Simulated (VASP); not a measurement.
OSZICAR of a VASP run on SnS$_{2}$ (1T layered):

### OSZICAR
```
       N       E                     dE             d eps       ncg     rms          rms(c)
DAV:   1     0.204359749662E+03    0.20436E+03   -0.12690E+04   816   0.173E+03
DAV:   2     0.109013318480E+02   -0.19346E+03   -0.18982E+03   873   0.414E+02
DAV:   3    -0.130093781215E+02   -0.23911E+02   -0.23496E+02  1082   0.130E+02
DAV:   4    -0.137133615106E+02   -0.70398E+00   -0.70326E+00   995   0.242E+01
DAV:   5    -0.137342839791E+02   -0.20922E-01   -0.20920E-01  1288   0.411E+00    0.812E+00
DAV:   6    -0.132389231004E+02    0.49536E+00   -0.12403E+00  1217   0.124E+01    0.596E+00
DAV:   7    -0.132162554206E+02    0.22668E-01   -0.28884E-01  1081   0.372E+00    0.194E+00
DAV:   8    -0.132157508158E+02    0.50460E-03   -0.27451E-02  1076   0.176E+00    0.620E-01
DAV:   9    -0.132162446431E+02   -0.49383E-03   -0.25070E-03  1049   0.432E-01    0.143E-01
DAV:  10    -0.132162462117E+02   -0.15687E-05   -0.31684E-04  1178   0.152E-01    0.766E-02
DAV:  11    -0.132163072755E+02   -0.61064E-04   -0.93555E-05   952   0.642E-02    0.246E-02
DAV:  12    -0.132163063439E+02    0.93163E-06   -0.36161E-06  1078   0.144E-02
   1 F= -.13216306E+02 E0= -.13216306E+02  d E =-.984231E-14
```

### Question
Which electronic solver shows in the log?

### Answer
It is blocked Davidson (ALGO = Normal, or the opening steps of other solvers). The INCAR had ALGO = Normal.

### Question
Can the final energy be trusted as converged?

### Answer
The run converged. It stopped with EDIFF = 1E-6, NELM = 100 (PBE GGA, plane waves, VASP's PBE PAW potentials (set 64)). Without a dispersion term in the relaxation, distances and binding between the weakly bound layers, chains or molecules are unreliable, and so is what depends on them.

The compound is SnS2 in the 1T layered structure. It was relaxed first, which changed the volume by +16 %.
